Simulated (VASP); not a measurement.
## PbC: band edges, masses and strain

Aim: the gap of PbC, the masses at its band edges and their response to strain. The cell is generated by rule, not measured, and may not be a known phase.

Calculated with VASP 6.6.1; PBE; plane waves and PAW (Pb_d, C), in the first sound run; inputs show where later runs differ.

The structure was built from a prototype and need not be the compound's stable phase.

## Step 1: Starting point

The structure is cubic, space group Pm-3m (No. 221). Conventional cell: a = 3.383 Å, b = 3.383 Å, c = 3.383 Å, α = 90.00°, β = 90.00°, γ = 90.00°. Pb has 8 C at 2.93 Å nearest. Nearest to C lie 8 Pb at 2.93 Å. Farther neighbours are not listed.

## Step 2: Relaxation of the atoms

The cell is kept as given; the atoms are relaxed first, so that no residual force shifts the band edges.

File INCAR:

```
SYSTEM = PbC
PREC = Accurate
ENCUT = 520
EDIFF = 1E-06
NELM = 100
ISMEAR = 0
SIGMA = 0.02
LREAL = .FALSE.
ALGO = Normal
GGA = PE
NBANDS = 15
LORBIT = 11
LWAVE = .FALSE.
LCHARG = .FALSE.
KPAR = 4
IBRION = 2
NSW = 40
ISIF = 2
EDIFFG = -0.005
```

File POSCAR:

```
PbC
1.0
    3.3827000000      0.0000000000      0.0000000000
    0.0000000000      3.3827000000      0.0000000000
    0.0000000000      0.0000000000      3.3827000000
Pb C
1 1
Direct
    0.0000000000      0.0000000000      0.0000000000
    0.5000000000      0.5000000000      0.5000000000
```

File KPOINTS:

```
Automatic mesh
0
Gamma
8 8 8
0 0 0
```

Potentials, in the order of the species: Pb_d and C (PBE family, release 64).

Launch:

```sh
$ mpirun -np 4 vasp_std
```

The program printed:

```text
[banner, memory and clock lines left out]
running    4 mpi-ranks, on    1 nodes
 distrk:  each k-point on    1 cores,    4 groups
 distr:  one band on    1 cores,    1 groups

 POSCAR found type information on POSCAR PbC
 POSCAR found :  2 types and       2 ions
 LDA part: xc-table for (Slater+PW92), standard interpolation
 POSCAR, INCAR and KPOINTS ok, starting setup
 FFT: planning ... GRIDC
 FFT: planning ... GRID_SOFT
 FFT: planning ... GRID
 WAVECAR not read
 entering main loop
       N       E                     dE             d eps       ncg     rms          rms(c)
DAV:   1     0.131011349699E+03    0.13101E+03   -0.91123E+03  1050   0.133E+03
DAV:   2    -0.416219659552E+00   -0.13143E+03   -0.12703E+03  1148   0.330E+02
DAV:   3    -0.834888044510E+01   -0.79327E+01   -0.77859E+01  1309   0.835E+01
DAV:   4    -0.854587397987E+01   -0.19699E+00   -0.19686E+00  1240   0.141E+01
DAV:   5    -0.855311436515E+01   -0.72404E-02   -0.72400E-02  1507   0.268E+00    0.286E+00
DAV:   6    -0.815012155531E+01    0.40299E+00   -0.19523E+00  1553   0.102E+01    0.104E+00
DAV:   7    -0.813870620854E+01    0.11415E-01   -0.11260E-01  1155   0.230E+00    0.591E-01
DAV:   8    -0.813740986684E+01    0.12963E-02   -0.37183E-02  1190   0.142E+00    0.348E-01
DAV:   9    -0.813495279531E+01    0.24571E-02   -0.69851E-03  1271   0.518E-01    0.637E-02
DAV:  10    -0.813502677829E+01   -0.73983E-04   -0.63595E-04  1283   0.144E-01    0.150E-02
DAV:  11    -0.813501957303E+01    0.72053E-05   -0.38567E-05  1480   0.380E-02    0.350E-03
DAV:  12    -0.813501928541E+01    0.28762E-06   -0.31009E-06  1215   0.146E-02
   1 F= -.81350193E+01 E0= -.81346647E+01  d E =-.813502E+01
 curvature:   0.00 expect dE= 0.000E+00 dE for cont linesearch  0.000E+00
 trial: gam= 0.00000 g(F)=  0.000E+00 g(S)=  0.000E+00 ort = 0.000E+00 (trialstep = 0.100E+01)
 search vector abs. value=  0.100E-09
 reached required accuracy - stopping structural energy minimisation
```

The job ended after 3.8 s (4 MPI ranks of Intel Xeon 6975P-C (Granite Rapids), shared host; peak memory 0.61 GiB).

Lines that name or quote the potential files are left out of all logs, and their timing lines are given in words.

Parts of OUTCAR (step 2):

```text
ion  position               nearest neighbor table
   1  0.000  0.000  0.000-   2 2.93   2 2.93   2 2.93   2 2.93   2 2.93   2 2.93   2 2.93   2 2.93

  LATTYP: Found a simple cubic cell.
 ALAT       =     3.3827000000

 Subroutine GETGRP returns: Found 48 space group operations
 (whereof 48 operations were pure point group operations)

The static configuration has the point symmetry O_h .

 Found     35 irreducible k-points:

   k-points           NKPTS =     35   k-points in BZ     NKDIM =     35   number of bands    NBANDS=     15

   dimension x,y,z NGX =    28 NGY =   28 NGZ =   28
   dimension x,y,z NGXF=    56 NGYF=   56 NGZF=   56

   ENCUT  =  520.0 eV  38.22 Ry    6.18 a.u.   6.29  6.29  6.29*2*pi/ulx,y,z

   NELECT =      18.0000    total number of electrons

 k-points in reciprocal lattice and weights: Automatic mesh
   0.00000000  0.00000000  0.00000000       0.002
   0.12500000  0.00000000  0.00000000       0.012
   0.25000000  0.00000000  0.00000000       0.012
   0.37500000  0.00000000  0.00000000       0.012
   0.50000000  0.00000000  0.00000000       0.006
   0.12500000  0.12500000  0.00000000       0.023
   0.25000000  0.12500000  0.00000000       0.047
   0.37500000  0.12500000  0.00000000       0.047
   0.50000000  0.12500000  0.00000000       0.023
[...]
0.50000000  0.50000000  0.37500000       0.012
   0.50000000  0.50000000  0.50000000       0.002

 average (electrostatic) potential at core
       1 -90.8165       2 -49.4171

 E-fermi :   6.3067

 k-point     1 :       0.0000    0.0000    0.0000
  band No.  band energies     occupation
    ...
      6      -6.2289      2.00000
      7       1.5693      2.00000
      8       5.7639      2.00000
      9       5.7639      2.00000
     10       5.7639      2.00000
     11      13.9902      0.00000
     12      13.9902      0.00000
     13      14.3085      0.00000
     14      14.3085      0.00000
     15      14.3085      0.00000

 k-point     2 :       0.1250    0.0000    0.0000
  band No.  band energies     occupation
    ...
      6      -6.0314      2.00000
      7       1.1168      2.00000
      8       5.7980      2.00000
      9       5.9181      2.00000
     10       5.9181      2.00000
     11      12.5722      0.00000
     12      14.0527      0.00000
     13      14.0527      0.00000
     14      14.1165      0.00000
     15      15.7796      0.00000

 k-point     3 :       0.2500    0.0000    0.0000
  band No.  band energies     occupation
    ...
      4     -10.1890      2.00000
      5     -10.1255      2.00000
      6      -5.4400      2.00000
      7      -0.0639      2.00000
      8       6.0518      2.00000
      9       6.3299      0.10008
     10       6.3299      0.10008
     11      10.7957      0.00000
     12      13.3605      0.00000
     13      13.3605      0.00000
    ...

  Total       -1.1572815     -1.1572815     -1.1572815      0.0000000      0.0000000     -0.0000000
  in kB      -47.9026068    -47.9026068    -47.9026068      0.0000000      0.0000000     -0.0000000
  external PRESSURE =     -47.9026068 kB  Pullay stress =       0.0000000 kB

  energy-cutoff  :      520.00
  volume of cell :       38.71
      direct lattice vectors                 reciprocal lattice vectors
     3.382700000  0.000000000  0.000000000     0.295621841  0.000000000  0.000000000
     0.000000000  3.382700000  0.000000000     0.000000000  0.295621841  0.000000000
     0.000000000  0.000000000  3.382700000     0.000000000  0.000000000  0.295621841

 POSITION                                       TOTAL-FORCE (eV/Angst)
 -----------------------------------------------------------------------------------
      0.00000      0.00000      0.00000         0.000000      0.000000      0.000000
      1.69135      1.69135      1.69135         0.000000      0.000000      0.000000
 -----------------------------------------------------------------------------------
    total drift:                               -0.000000      0.000000     -0.000000

  FREE ENERGIE OF THE ION-ELECTRON SYSTEM (eV)
  ---------------------------------------------------
  free  energy   TOTEN  =        -8.1350192854 eV

  energy  without entropy=       -8.1343101786  energy(sigma->0) =       -8.13466473

 reached required accuracy - stopping structural energy minimisation

 total charge
# of ion       s       p       d       tot
------------------------------------------
    1        1.425   0.603   9.841  11.869
    2        1.006   1.061   0.000   2.067
--------------------------------------------------
tot          2.431   1.664   9.841  13.936

[... 3 further parts left out ...]
```

CONTCAR:

```
PbC
   1.00000000000000
     3.3826999999999998    0.0000000000000000    0.0000000000000000
     0.0000000000000000    3.3826999999999998    0.0000000000000000
     0.0000000000000000    0.0000000000000000    3.3826999999999998
  Pb              C
     1     1
Direct
     0.0000000000000000    0.0000000000000000    0.0000000000000000
     0.5000000000000000    0.5000000000000000    0.5000000000000000
```

The k-mesh is coarse for a metal. The run keeps the 48 symmetry operations of its start, so it cannot find a distortion of lower symmetry.

The forces vanish from the start, and no atom moves.

This step gave:

```
SCF cycles              : 12
electrons               : 18
bands                   : 15
irreducible k-points    : 35
symmetry operations     : 48
free energy (TOTEN)     : -8.135 eV
energy at zero smearing : -8.135 eV
Fermi energy            : 6.307 eV
pressure                : -4.790 GPa
metallic                : yes
```

## Step 3: Bands on a dense mesh

A dense even mesh and a path are solved together, since either alone can miss a band edge.

INCAR, as its differences from that of step 2:

```diff
@@ -10,3 +10,3 @@
 GGA = PE
-NBANDS = 15
+NBANDS = 21
 LORBIT = 11
@@ -15,5 +15,2 @@
 KPAR = 4
-IBRION = 2
-NSW = 40
 ISIF = 2
-EDIFFG = -0.005
```

POSCAR is that of step 2.

File KPOINTS:

```
Automatic mesh
0
Gamma
12 12 12
0 0 0
```

File KPOINTS_OPT:

```
Line mode
24
Line-mode
Reciprocal
  0.00000000   0.00000000   0.00000000 GAMMA
  0.00000000   0.50000000   0.00000000 X

  0.00000000   0.50000000   0.00000000 X
  0.50000000   0.50000000   0.00000000 M

  0.50000000   0.50000000   0.00000000 M
  0.00000000   0.00000000   0.00000000 GAMMA

  0.00000000   0.00000000   0.00000000 GAMMA
  0.50000000   0.50000000   0.50000000 R

  0.50000000   0.50000000   0.50000000 R
  0.00000000   0.50000000   0.00000000 X

  0.50000000   0.50000000   0.00000000 M
  0.50000000   0.50000000   0.50000000 R
```

Launch:

```sh
$ mpirun -np 4 vasp_std
```

The program printed:

```text
[... set-up lines as in an earlier step ...]
 entering main loop
       N       E                     dE             d eps       ncg     rms          rms(c)
DAV:   1     0.151665194721E+03    0.15167E+03   -0.83436E+03  3593   0.963E+02
DAV:   2     0.275955555378E+01   -0.14891E+03   -0.13800E+03  3747   0.288E+02
DAV:   3    -0.827290870521E+01   -0.11032E+02   -0.10791E+02  4222   0.761E+01
DAV:   4    -0.856176075884E+01   -0.28885E+00   -0.28844E+00  4279   0.120E+01
DAV:   5    -0.857064562743E+01   -0.88849E-02   -0.88840E-02  4758   0.218E+00    0.274E+00
DAV:   6    -0.816014629768E+01    0.41050E+00   -0.12036E+00  5623   0.697E+00    0.913E-01
DAV:   7    -0.815523274360E+01    0.49136E-02   -0.62669E-02  4144   0.126E+00    0.582E-01
DAV:   8    -0.815149598731E+01    0.37368E-02   -0.18818E-02  4153   0.788E-01    0.259E-01
DAV:   9    -0.815050667430E+01    0.98931E-03   -0.22121E-03  4292   0.187E-01    0.681E-02
DAV:  10    -0.815053889945E+01   -0.32225E-04   -0.14808E-04  4375   0.767E-02    0.251E-02
DAV:  11    -0.815053379671E+01    0.51027E-05   -0.30738E-05  4865   0.250E-02    0.361E-03
DAV:  12    -0.815053332281E+01    0.47390E-06   -0.41081E-06  4123   0.938E-03
   1 F= -.81505333E+01 E0= -.81503783E+01  d E =-.310118E-03
 Start KPOINTS_OPT (optional k-point list driver)
k-point batch [1-84\144]
       N       E                     dE             ncg
DAV:   1     0.592909019589E+04   -0.26461E+05     3590
DAV:   2    -0.677034752738E+04   -0.12699E+05     3759
DAV:   3    -0.770329548478E+04   -0.93295E+03     4140
DAV:   4    -0.772772774313E+04   -0.24432E+02     4355
DAV:   5    -0.772847172014E+04   -0.74398E+00     4753
DAV:   6    -0.772849515392E+04   -0.23434E-01     4740
DAV:   7    -0.772849579916E+04   -0.64523E-03     4940
DAV:   8    -0.772849580609E+04   -0.69280E-05     3745
DAV:   9    -0.772849580645E+04   -0.36471E-06     2871
k-point batch [85-144\144]
       N       E                     dE             ncg
DAV:   1     0.838567176886E+04   -0.39436E+05     2618
DAV:   2    -0.230772860626E+03   -0.86164E+04     2648
DAV:   3    -0.861324183354E+03   -0.63055E+03     3175
DAV:   4    -0.877619207768E+03   -0.16295E+02     3098
DAV:   5    -0.878103232494E+03   -0.48402E+00     3409
DAV:   6    -0.878117982935E+03   -0.14750E-01     3429
DAV:   7    -0.878118354336E+03   -0.37140E-03     3484
DAV:   8    -0.878118360824E+03   -0.64882E-05     2717
DAV:   9    -0.878118361004E+03   -0.17987E-06     2008
```

It took 18 s on 4 MPI ranks; peak memory 0.88 GiB.

From OUTCAR (step 3):

```text
The static configuration has the point symmetry O_h .

 Found     84 irreducible k-points:

   k-points           NKPTS =     84   k-points in BZ     NKDIM =     84   number of bands    NBANDS=     21

   NELECT =      18.0000    total number of electrons

 E-fermi :   6.3216

 k-point     1 :       0.0000    0.0000    0.0000
  band No.  band energies     occupation
    ...
      6      -6.2257      2.00000
      7       1.5803      2.00000
      8       5.7884      2.00000
      9       5.7884      2.00000
     10       5.7884      2.00000
     11      13.9862      0.00000
     12      13.9862      0.00000
     13      14.3062      0.00000
     14      14.3062      0.00000
     15      14.3062      0.00000
    ...

 k-point     2 :       0.0833    0.0000    0.0000
  band No.  band energies     occupation
    ...
      6      -6.1378      2.00000
      7       1.3753      2.00000
      8       5.7969      2.00000
      9       5.8583      2.00000
     10       5.8583      2.00000
     11      13.1205      0.00000
     12      14.0426      0.00000
     13      14.1909      0.00000
     14      14.1909      0.00000
     15      15.1903      0.00000
    ...

  Total       -1.4639325     -1.4639325     -1.4639325      0.0000000      0.0000000     -0.0000000
  in kB      -60.5956139    -60.5956139    -60.5956139      0.0000000      0.0000000     -0.0000000
  external PRESSURE =     -60.5956139 kB  Pullay stress =       0.0000000 kB

 POSITION                                       TOTAL-FORCE (eV/Angst)
 -----------------------------------------------------------------------------------
      0.00000      0.00000      0.00000         0.000000      0.000000      0.000000
      1.69135      1.69135      1.69135         0.000000      0.000000      0.000000
 -----------------------------------------------------------------------------------
    total drift:                               -0.000000      0.000000      0.000000

  FREE ENERGIE OF THE ION-ELECTRON SYSTEM (eV)
  ---------------------------------------------------
  free  energy   TOTEN  =        -8.1505333228 eV

  energy  without entropy=       -8.1502232049  energy(sigma->0) =       -8.15037826

 total charge
# of ion       s       p       d       tot
------------------------------------------
    1        1.407   0.605   9.843  11.855
    2        1.004   1.065   0.000   2.069
--------------------------------------------------
tot          2.410   1.670   9.843  13.924

[... 6 parts as in an earlier step ...]

[... 6 further parts left out ...]
```

This step gave:

| Quantity | Value |
| --- | --- |
| bands | 21 |
| irreducible k-points | 84 |
| free energy (TOTEN) | -8.151 eV |
| energy at zero smearing | -8.150 eV |
| Fermi energy | 6.322 eV |
| pressure | -6.060 GPa |

The electronic bands at the labelled points (eV, zero at the Fermi level; # counts the bands kept):

```
          point      #1     #2     #3     #4     #5    #6    #7    #8
              Γ  -12.55  -4.74  -0.53  -0.53  -0.53  7.66  7.66  7.98
0.48 of the way  -11.82  -6.26  -0.29  -0.01  -0.01  4.64  7.10  7.10
              X   -9.76  -9.12   0.78   0.78   1.23  1.53  5.85  5.85
0.52 of the way   -9.11  -8.27  -2.36  -1.23   0.85  3.72  5.14  6.86
              M   -8.30  -6.75  -4.06  -4.06   0.91  4.97  4.97  8.18
0.48 of the way  -10.84  -6.66  -2.65   0.47   0.92  3.20  5.64  6.98
              Γ  -12.55  -4.74  -0.53  -0.53  -0.53  7.66  7.66  7.98
0.48 of the way  -10.42  -6.53  -1.71  -1.71   0.74  4.39  4.39  5.26
              R   -7.96  -4.81  -1.19  -1.19  -1.19  0.00  0.00  0.00
0.48 of the way   -8.64  -7.43  -2.37  -1.23  -0.45  1.95  3.57  5.83
              X   -9.76  -9.12   0.78   0.78   1.23  1.53  5.85  5.85
      jump to M   -8.30  -6.75  -4.06  -4.06   0.91  4.97  4.97  8.18
0.48 of the way   -8.15  -6.10  -3.23  -3.23  -0.18  2.99  2.99  3.60
              R   -7.96  -4.81  -1.19  -1.19  -1.19  0.00  0.00  0.00
```

Of the projections kept (Pb, C), the largest for each band there; the rest of the weight can lie on other orbitals:

```
point       #1       #2       #3       #4       #5       #6       #7       #8
    Γ  Pb 0.64  Pb 0.51   C 0.77   C 0.77   C 0.77  Pb 1.00  Pb 1.00  Pb 0.69
    X   C 0.87  Pb 0.95   C 0.96   C 0.96  Pb 0.66   C 0.68  Pb 1.00  Pb 1.00
    M   C 0.93  Pb 1.00  Pb 0.55  Pb 0.55   C 1.00   C 0.56   C 0.56  Pb 1.00
    Γ  Pb 0.64  Pb 0.51   C 0.77   C 0.77   C 0.77  Pb 1.00  Pb 1.00  Pb 0.69
    R   C 1.00  Pb 1.00   C 0.88   C 0.88   C 0.88  Pb 1.00  Pb 1.00  Pb 1.00
    X   C 0.87  Pb 0.95   C 0.96   C 0.96  Pb 0.66   C 0.68  Pb 1.00  Pb 1.00
```

The electronic bands as a text plot (rows in eV, shown from -8.0 to 8.0 only):

```
    7.7 |***         **  **    *****                      *
    7.0 |*  *       *      **** ** **                ***
    6.3 | *  **   **          **     *              *   *  *
    5.7 |  *   ****        *** *     **  *              **
    5.0 |          ********           *** *        *      *
    4.3 |   *        *   **   *         *              *   **
    3.7 |    *     **      *             * *      *****     *
    3.0 |     *             **              *        * *     *
    2.3 |      *  *                       *      ** *
    1.7 |       **                    **   * *   * *    **    *
    1.0 |      ************* **      *  *   *   * *     ***    *
    0.3 |    **  *          ****    *        *****    ***  **   *
   -0.3 |*****     *       *   *****     *         ***       *
   -1.0 |         *            **   **    *   ***** *  *      ***
   -1.7 |          **     *   *       ********* **** **        **
   -2.3 |           **       *                   ****         *
   -3.0 |            *   * **                                *
   -3.7 |             * ***                               ***
   -4.3 |              **
   -5.0 |**                     *****        ****              **
   -5.7 |  *                  **     *      *    *           **
   -6.3 |   *                *        ******      *        **
   -7.0 |    *        *******                      *      *
   -7.7 |     *      *                        ***   *           *
         Γ      X      M          Γ            R        X|M     R
```

At -6.1 GPa the cell is away from the equilibrium volume of this level: left free, it would shrink.

[end of part 1 of 3]

[Lines on the potential files, build, host, timing and source positions are cut from VASP's logs without a mark.]

[Logs are printed without paths, hosts, clocks, repeated set-up lines and the standing remarks that a program may print on its own settings, such as how far it seeks lower states.]

[Hosts, paths, dates, database ids (printed as entryN), source tags and the programs' standing remarks are cut or masked in the printed files.]

[In band tables of VASP the shares of atoms and orbitals are scaled to a sum of 1 inside the atoms' spheres.]
